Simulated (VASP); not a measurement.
```
CELL_PARAMETERS angstrom
      1.56510    -2.71083     0.00000
      1.56510     2.71083     0.00000
      0.00000     0.00000    14.36753
ATOMIC_POSITIONS crystal
  W  0.33333 0.66667 0.25000
  W  0.66667 0.33333 0.75000
  S  0.33333 0.66667 0.85710
  S  0.66667 0.33333 0.35710
  S  0.66667 0.33333 0.14290
  S  0.33333 0.66667 0.64290
```

Calculation: PW91 GGA, VASP's PBE PAW potentials (set 64) (plane waves; VASP 6.6.1). Settings: 520 eV cut-off, 8×8×2 Γ-centred mesh, Gaussian smearing of 0.050 eV, potentials W_sv S.

Without a dispersion term in the relaxation, distances and binding between the weakly bound layers, chains or molecules are unreliable, and so is what depends on them.

Question: The ions and cell shape at fixed volume are relaxed. Give the cell that the relaxation ends in.

Answer: 
```
CELL_PARAMETERS angstrom
      1.59629    -2.76486     0.00000
      1.59629     2.76486     0.00000
      0.00000     0.00000    13.81149
ATOMIC_POSITIONS crystal
  W  0.33333 0.66667 0.25000
  W  0.66667 0.33333 0.75000
  S  0.33333 0.66667 0.86382
  S  0.66667 0.33333 0.36382
  S  0.66667 0.33333 0.13618
  S  0.33333 0.66667 0.63618
```
Space group P6_3/mmc (194), at a tolerance of 0.03 Å.

Question: How much energy does the relaxation gain?

Answer: The energy (σ→0) changes by -34.8 meV/atom, in 8 ionic steps.

```json
[
 {"step": "1", "E(σ→0) (eV)": "-47.0364", "max force (eV/Å)": "1.192", "pressure (GPa)": "9.29", "volume (Å³)": "121.91"},
 {"step": "2", "E(σ→0) (eV)": "-47.1558", "max force (eV/Å)": "0.077", "pressure (GPa)": "3.47", "volume (Å³)": "121.91"},
 {"step": "3", "E(σ→0) (eV)": "-47.1573", "max force (eV/Å)": "0.045", "pressure (GPa)": "4.04", "volume (Å³)": "121.91"},
 {"step": "4", "E(σ→0) (eV)": "-47.2231", "max force (eV/Å)": "0.055", "pressure (GPa)": "2.26", "volume (Å³)": "121.91"},
 {"step": "5", "E(σ→0) (eV)": "-47.2449", "max force (eV/Å)": "0.067", "pressure (GPa)": "0.63", "volume (Å³)": "121.91"},
 {"step": "6", "E(σ→0) (eV)": "-47.2450", "max force (eV/Å)": "0.068", "pressure (GPa)": "0.54", "volume (Å³)": "121.91"},
 {"step": "7", "E(σ→0) (eV)": "-47.2453", "max force (eV/Å)": "0.040", "pressure (GPa)": "0.03", "volume (Å³)": "121.91"},
 {"step": "8", "E(σ→0) (eV)": "-47.2455", "max force (eV/Å)": "0.001", "pressure (GPa)": "0.22", "volume (Å³)": "121.91"}
]
```

The compound is WS2 in the 2H layered structure. This cell is one point of a volume scan, at 0.94 of the reference volume. Symmetry was kept, so distortions that lower it aren't found.
